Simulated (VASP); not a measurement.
Output of a VASP run:

**OSZICAR**
```
       N       E                     dE             d eps       ncg     rms          rms(c)
DAV:   1     0.114616323035E+03    0.11462E+03   -0.82356E+03   926   0.120E+03
DAV:   2     0.317709055541E+01   -0.11144E+03   -0.10529E+03   958   0.266E+02
DAV:   3    -0.201944101682E+01   -0.51965E+01   -0.51542E+01  1145   0.620E+01
DAV:   4    -0.204883907501E+01   -0.29398E-01   -0.29384E-01   925   0.484E+00
DAV:   5    -0.204897665643E+01   -0.13758E-03   -0.13758E-03  1085   0.311E-01    0.173E+01
DAV:   6     0.151800506458E+02    0.17229E+02   -0.23250E+01   910   0.755E+01    0.731E+00
DAV:   7     0.141252108094E+02   -0.10548E+01   -0.87051E-01   945   0.923E+00    0.560E+00
DAV:   8     0.138319190171E+02   -0.29329E+00   -0.52401E+00   910   0.329E+01    0.732E+00
DAV:   9     0.143253019491E+02    0.49338E+00   -0.23897E+00   910   0.253E+01    0.139E+00
DAV:  10     0.146123311425E+02    0.28703E+00   -0.38344E-01   910   0.898E+00    0.272E+00
DAV:  11     0.143296799547E+02   -0.28265E+00   -0.18825E-01   910   0.628E+00    0.137E+00
DAV:  12     0.143224324428E+02   -0.72475E-02   -0.53958E-02   920   0.321E+00    0.286E-01
DAV:  13     0.143227555113E+02    0.32307E-03   -0.45085E-03  1005   0.711E-01    0.127E-01
DAV:  14     0.143225373656E+02   -0.21815E-03   -0.21120E-04   940   0.152E-01    0.106E-01
DAV:  15     0.143226018797E+02    0.64514E-04   -0.26382E-04   925   0.157E-01    0.893E-02
DAV:  16     0.143228915270E+02    0.28965E-03   -0.46598E-04   910   0.307E-01    0.128E-02
DAV:  17     0.143225443527E+02   -0.34717E-03   -0.21601E-04   910   0.196E-01    0.107E-02
DAV:  18     0.143224923507E+02   -0.52002E-04   -0.13754E-05   960   0.538E-02    0.893E-03
DAV:  19     0.143224912231E+02   -0.11276E-05   -0.10281E-06   565   0.137E-02    0.512E-03
DAV:  20     0.143224916807E+02    0.45752E-06   -0.69034E-07   488   0.106E-02
   1 F= 0.14322492E+02 E0= 0.14322397E+02  d E =0.143225E+02
```

**OUTCAR**
```
------------------------ aborting loop because EDIFF is reached ----------------------------------------
  FORCE on cell =-STRESS in cart. coord.  units (eV):
  Direction    XX          YY          ZZ          XY          YZ          ZX
  --------------------------------------------------------------------------------------
  Total       -0.0100233     -0.0100233     -0.0100233      0.0000000      0.0000000      0.0000000
  in kB       -0.2747660     -0.2747660     -0.2747660      0.0000000      0.0000000      0.0000000
  external PRESSURE =      -0.2747660 kB  Pullay stress =       0.0000000 kB
  volume of cell :       58.45
      direct lattice vectors                 reciprocal lattice vectors
     0.000000000  3.080183036  3.080183036    -0.162328016  0.162328016  0.162328016
     3.080183036  0.000000000  3.080183036     0.162328016 -0.162328016  0.162328016
     3.080183036  3.080183036  0.000000000     0.162328016  0.162328016 -0.162328016
 POSITION                                       TOTAL-FORCE (eV/Angst)
 -----------------------------------------------------------------------------------
      0.00000      0.00000      0.00000         0.000000      0.000000      0.000000
      1.54009      1.54009      1.54009        -0.000000     -0.000000     -0.000000
 -----------------------------------------------------------------------------------
    total drift:                                0.000004      0.000004      0.000004
  FREE ENERGIE OF THE ION-ELECTRON SYSTEM (eV)
  ---------------------------------------------------
  free  energy   TOTEN  =        14.3224916807 eV

  energy  without entropy=       14.3222090597  energy(sigma->0) =       14.32239747

 reached required accuracy - stopping structural energy minimisation
```
(Selected blocks of OUTCAR.)

**POSCAR**
```
HgSe
1
    0.0000000000     3.0801830361     3.0801830361
    3.0801830361     0.0000000000     3.0801830361
    3.0801830361     3.0801830361     0.0000000000
Hg Se
1 1
Direct
  0.0000000000   0.0000000000   0.0000000000
  0.2500000000   0.2500000000   0.2500000000
```

**Question.** Write an INCAR and KPOINTS that could have produced this output.

**Answer.** This is not unique; one that fits is the input of the run itself, MS2 meta-GGA, plane waves, VASP's PBE PAW potentials (set 64).

KPOINTS:
```
Automatic mesh
0
Gamma
9 9 9
0 0 0
```

**INCAR**
```
SYSTEM = HgSe
PREC = Accurate; ENCUT = 520; LREAL = .FALSE.
LASPH = .TRUE.
EDIFF = 1E-6; NELM = 100; ALGO = Normal
LMAXMIX = 6; LMIXTAU = .TRUE.
ISMEAR = 1; SIGMA = 0.1
METAGGA = MS2
IBRION = 2; NSW = 60; ISIF = 3
EDIFFG = -0.01
LWAVE = .FALSE.; LCHARG = .FALSE.
```

POTCAR, in this order: Hg Se (PBE.64 set). Program: vasp_std.

The compound is HgSe in the zinc blende structure. It was relaxed first. The start is the result of an earlier pass.
